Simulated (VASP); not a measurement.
These are LDA (Ceperley-Alder, Perdew-Zunger), VASP's LDA PAW potentials (set 64) (plane waves; VASP) values and carry that method's errors.

A VASP calculation is set up with these files.

**INCAR**
```
ALGO = Normal
EDIFF = 1E-7
ENCUT = 400
ICHARG = 11
ISMEAR = 0
LASPH = .TRUE.
LCHARG = .FALSE.
LMAXMIX = 4
LORBIT = 11
LREAL = .FALSE.
LWAVE = .FALSE.
NELM = 100
PREC = Accurate
SIGMA = 0.05
SYSTEM = GeMo3
```

File KPOINTS:
```
k-points along high-symmetry lines
15
Line-mode
Reciprocal
  0.000000   0.000000   0.000000 ! GAMMA
  0.000000   0.500000   0.000000 ! X

  0.000000   0.500000   0.000000 ! X
  0.500000   0.500000   0.000000 ! M

  0.500000   0.500000   0.000000 ! M
  0.000000   0.000000   0.000000 ! GAMMA

  0.000000   0.000000   0.000000 ! GAMMA
  0.500000   0.500000   0.500000 ! R

  0.500000   0.500000   0.500000 ! R
  0.000000   0.500000   0.000000 ! X

  0.500000   0.500000   0.500000 ! R
  0.500000   0.500000   0.000000 ! M
```

POSCAR:
```
GeMo3
1
    4.8796150976     0.0000000000     0.0000000000
    0.0000000000     4.8796150976     0.0000000000
    0.0000000000     0.0000000000     4.8796150976
Ge Mo
2 6
Direct
  0.0000000000   0.0000000000   0.0000000000
  0.5000000000   0.5000000000   0.5000000000
  0.2500000000   0.0000000000   0.5000000000
  0.7500000000   0.0000000000   0.5000000000
  0.5000000000   0.7500000000   0.0000000000
  0.5000000000   0.2500000000   0.0000000000
  0.0000000000   0.5000000000   0.7500000000
  0.0000000000   0.5000000000   0.2500000000
```

POTCAR, in this order: Ge_d Mo_sv (LDA.64 set). Program: vasp_std. Read from the step before: CHGCAR.

The run wrote:

### OSZICAR
```
       N       E                     dE             d eps       ncg     rms          rms(c)
DAV:   1     0.148610429506E+04    0.14861E+04   -0.53246E+04 17785   0.295E+03
DAV:   2     0.110257987351E+03   -0.13758E+04   -0.13296E+04 12482   0.819E+02
DAV:   3    -0.697337798151E+02   -0.17999E+03   -0.16865E+03 13015   0.208E+02
DAV:   4    -0.845214766918E+02   -0.14788E+02   -0.14183E+02 15426   0.571E+01
DAV:   5    -0.849377660188E+02   -0.41629E+00   -0.41335E+00 14977   0.102E+01
DAV:   6    -0.849532406936E+02   -0.15475E-01   -0.15449E-01 15623   0.178E+00
DAV:   7    -0.849535908866E+02   -0.35019E-03   -0.34982E-03 15468   0.277E-01
DAV:   8    -0.849536044431E+02   -0.13556E-04   -0.13552E-04 15252   0.485E-02
DAV:   9    -0.849536048504E+02   -0.40735E-06   -0.40737E-06 13675   0.911E-03
DAV:  10    -0.849536048706E+02   -0.20187E-07   -0.19928E-07 10443   0.200E-03
   1 F= -.84953605E+02 E0= -.84951187E+02  d E =-.483477E-02
```

### OUTCAR
```
 val. band max:       12.6364068879   @ k =   0.5000   0.5000   0.1071

 cond. band min:      12.6492031921   @ k =   0.3214   0.3214   0.0000



 k-point     1 :       0.0000    0.0000    0.0000
  band No.  band energies     occupation
      1     -48.2363      2.00000
      2     -48.1138      2.00000
      3     -48.1138      2.00000
      4     -47.7693      2.00000
      5     -47.7693      2.00000
      6     -47.7693      2.00000
      7     -23.7114      2.00000
      8     -23.7114      2.00000
      9     -23.5005      2.00000
     10     -22.6847      2.00000
     11     -22.6847      2.00000
     12     -22.6847      2.00000
     13     -22.1702      2.00000
     14     -22.1702      2.00000
     15     -22.1702      2.00000
     16     -22.1365      2.00000
     17     -22.1365      2.00000
     18     -22.1365      2.00000
     19     -22.0052      2.00000
     20     -22.0052      2.00000
     21     -22.0052      2.00000
     22     -21.2394      2.00000
     23     -21.2394      2.00000
     24     -21.2394      2.00000
     25     -12.1197      2.00000
     26     -12.1197      2.00000
     27     -12.1123      2.00000
     28     -12.1123      2.00000
     29     -12.1015      2.00000
     30     -12.1015      2.00000
     31     -12.1015      2.00000
     32     -12.1009      2.00000
     33     -12.1009      2.00000
     34     -12.1009      2.00000
     35       1.3207      2.00000
     36       2.7122      2.00000
     37       7.1766      2.00000
     38       7.1766      2.00000
     39       7.1766      2.00000
     40       7.6171      2.00000
     41       7.6171      2.00000
     42       7.6171      2.00000
     43       8.0626      2.00000
     44       8.0626      2.00000
     45       8.4350      2.00000
     46       9.5860      2.00000
     47       9.6147      2.00000
     48       9.6147      2.00000
     49       9.6147      2.00000
     50      10.5824      2.00000
     51      10.5824      2.00000
     52      10.5824      2.00000
...
```

The density is held fixed in this step, so its total energy and stress have no physical meaning.

The structure comes from a computed database's GeMo3 entry (Pm-3n); how it stands against other phases isn't given here. It was relaxed first.
